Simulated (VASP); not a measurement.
Method: PBE GGA, VASP's PBE PAW potentials (set 64) (plane waves; VASP).

VASP input:

INCAR:
```
ALGO = Normal
EDIFF = 1E-6
ENCUT = 300
GGA = PE
ISIF = 2
ISMEAR = 1
LASPH = .TRUE.
LCHARG = .FALSE.
LMAXMIX = 4
LREAL = .FALSE.
LWAVE = .FALSE.
NELM = 100
PREC = Accurate
SIGMA = 0.1
SYSTEM = Mo3Si
```

**KPOINTS**
```
Automatic mesh
0
Gamma
5 5 5
0 0 0
```

### POSCAR
```
Mo3Si
1.0
  4.8900000000   0.0000000000   0.0000000000
  0.0000000000   4.8900000000   0.0000000000
  0.0000000000   0.0000000000   4.8900000000
Si Mo
2 6
Cartesian
  2.4590245200   2.4048579900   2.4451662600
 -0.0168216000   0.0381957900  -0.0078924600
  1.2299817000  -0.0195697800   2.3910877500
  2.4394498500   1.2650919000   0.0300392700
  2.4418019400   3.6663753000  -0.0253155300
  3.5957001300  -0.0069927000   2.4536161800
  0.0148802700   2.4270781500   3.7145907000
  0.0609880800   2.4499584600   1.2237029400
```

POTCAR, in this order: Si Mo_sv (PBE.64 set). Program: vasp_std.

What VASP printed:

### OUTCAR
```
 ion  position               nearest neighbor table
   1  0.503  0.492  0.500-   6 2.67   4 2.67   8 2.69   3 2.72   4 2.72   6 2.73   5 2.73   7 2.75
                             3 2.76   7 2.76   5 2.77   8 2.78
   2  0.997  0.008  0.998-   7 2.66   3 2.70   8 2.71   4 2.73   5 2.74   6 2.74   4 2.75   7 2.76
                             5 2.76   8 2.77   6 2.77   3 2.79
   3  0.252  0.996  0.489-   6 2.37   6 2.53   2 2.70   1 2.72   1 2.76   2 2.79   8 2.93   4 2.95
                             5 2.96   8 2.97   5 3.01   7 3.03   7 3.04   4 3.08
   4  0.499  0.259  0.006-   5 2.40   5 2.49   1 2.67   1 2.72   2 2.73   2 2.75   8 2.91   7 2.95
                             3 2.95   6 2.97   7 2.98   6 3.01   8 3.02   3 3.08
   5  0.499  0.750  0.995-   4 2.40   4 2.49   1 2.73   2 2.74   2 2.76   1 2.77   6 2.94   8 2.95
                             7 2.96   3 2.96   7 2.99   6 2.99   3 3.01   8 3.06
   6  0.735  0.999  0.502-   3 2.37   3 2.53   1 2.67   1 2.73   2 2.74   2 2.77   5 2.94   4 2.97
                             5 2.99   4 3.01   7 3.04   8 3.04   7 3.06   8 3.06
   7  0.003  0.496  0.760-   8 2.40   8 2.49   2 2.66   1 2.75   1 2.76   2 2.76   4 2.95   5 2.96
                             4 2.98   5 2.99   3 3.03   3 3.04   6 3.04   6 3.06
   8  0.012  0.501  0.250-   7 2.40   7 2.49   1 2.69   2 2.71   2 2.77   1 2.78   4 2.91   3 2.93
                             5 2.95   3 2.97   4 3.02   6 3.04   5 3.06   6 3.06
  LATTYP: Found a simple cubic cell.
 ALAT       =     4.8900000000
 Subroutine PRICEL returns:
 Original cell was already a primitive cell.
 Subroutine GETGRP returns: Found  1 space group operations
The static configuration has the point symmetry C_1 .
The dynamic configuration has the point symmetry C_1 .
 Subroutine INISYM returns: Found  1 space group operations
 Subroutine IBZKPT returns following result:
 Found     63 irreducible k-points:

 Following reciprocal coordinates:
            Coordinates               Weight
  0.000000  0.000000  0.000000      1.000000
  0.200000  0.000000  0.000000      2.000000
  0.000000  0.200000  0.000000      2.000000
  0.000000  0.000000  0.200000      2.000000
  0.400000  0.000000  0.000000      2.000000
  0.000000  0.400000  0.000000      2.000000
  0.000000  0.000000  0.400000      2.000000
  0.200000  0.200000  0.000000      2.000000
  0.000000  0.200000  0.200000      2.000000
  0.200000  0.000000  0.200000      2.000000
...
```

OSZICAR:
```
       N       E                     dE             d eps       ncg     rms          rms(c)
DAV:   1     0.808662638308E+03    0.80866E+03   -0.42999E+04  7506   0.115E+03
DAV:   2    -0.452067076025E+02   -0.85387E+03   -0.82957E+03  7673   0.431E+02
DAV:   3    -0.820634109486E+02   -0.36857E+02   -0.35747E+02  8919   0.781E+01
DAV:   4    -0.828532831617E+02   -0.78987E+00   -0.78056E+00  8444   0.946E+00
DAV:   5    -0.828692063503E+02   -0.15923E-01   -0.15892E-01  8325   0.127E+00    0.420E+01
DAV:   6    -0.791960881297E+02    0.36731E+01   -0.13625E+01  7630   0.169E+01    0.120E+01
DAV:   7    -0.789288222230E+02    0.26727E+00   -0.10680E+00  8908   0.501E+00    0.358E+00
DAV:   8    -0.789055133240E+02    0.23309E-01   -0.49626E-01  8610   0.427E+00    0.209E+00
DAV:   9    -0.788597258793E+02    0.45787E-01   -0.19079E-01  8730   0.239E+00    0.503E-01
DAV:  10    -0.788596381316E+02    0.87748E-04   -0.13008E-02  8646   0.672E-01    0.345E-01
DAV:  11    -0.788592392134E+02    0.39892E-03   -0.40654E-03  9258   0.440E-01    0.196E-01
DAV:  12    -0.788591977295E+02    0.41484E-04   -0.70739E-04  9334   0.186E-01    0.569E-02
DAV:  13    -0.788592069930E+02   -0.92635E-05   -0.86655E-05  8823   0.617E-02    0.309E-02
DAV:  14    -0.788592012045E+02    0.57885E-05   -0.33300E-05  8908   0.400E-02    0.176E-02
DAV:  15    -0.788591983287E+02    0.28759E-05   -0.48853E-06  6414   0.141E-02    0.271E-03
DAV:  16    -0.788591983906E+02   -0.61944E-07   -0.47920E-07  4820   0.512E-03
   1 F= -.78859198E+02 E0= -.78858939E+02  d E =-.777975E-03
```

**OUTCAR**
```
------------------------ aborting loop because EDIFF is reached ----------------------------------------
  FORCE on cell =-STRESS in cart. coord.  units (eV):
  Direction    XX          YY          ZZ          XY          YZ          ZX
  --------------------------------------------------------------------------------------
  Total        2.2902843      2.0330762      2.1306660     -0.0212300     -0.0972431     -0.1336088
  in kB       31.3814791     27.8572132     29.1943878     -0.2908939     -1.3324257     -1.8307085
  external PRESSURE =      29.4776934 kB  Pullay stress =       0.0000000 kB
  volume of cell :      116.93
      direct lattice vectors                 reciprocal lattice vectors
     4.890000000  0.000000000  0.000000000     0.204498978  0.000000000  0.000000000
     0.000000000  4.890000000  0.000000000     0.000000000  0.204498978  0.000000000
     0.000000000  0.000000000  4.890000000     0.000000000  0.000000000  0.204498978
 POSITION                                       TOTAL-FORCE (eV/Angst)
 -----------------------------------------------------------------------------------
      2.45902      2.40486      2.44517         0.083915      0.373620      0.090423
      4.87318      0.03820      4.88211         0.085737     -0.433116     -0.038993
      1.22998      4.87043      2.39109        -1.178191      0.088427      0.798768
      2.43945      1.26509      0.03004         0.183283     -0.843019     -0.544758
      2.44180      3.66638      4.86468         0.141396      0.534519      0.295592
      3.59570      4.88301      2.45362         1.647658     -0.092884     -0.226675
      0.01488      2.42708      3.71459        -0.068402      0.355882     -1.061899
      0.06099      2.44996      1.22370        -0.895396      0.016571      0.687541
 -----------------------------------------------------------------------------------
    total drift:                               -0.000384      0.001038     -0.000346
  FREE ENERGIE OF THE ION-ELECTRON SYSTEM (eV)
  ---------------------------------------------------
  free  energy   TOTEN  =       -78.8591983906 eV

  energy  without entropy=      -78.8584204152  energy(sigma->0) =      -78.85893907
```
(Selected blocks of OUTCAR.)

At this cut-off the stress carries a Pulay error, which pulls relaxed volumes low.

The structure is a typed Mo3Si crystal. The cell was not relaxed at this level, atoms are displaced from their ideal sites.
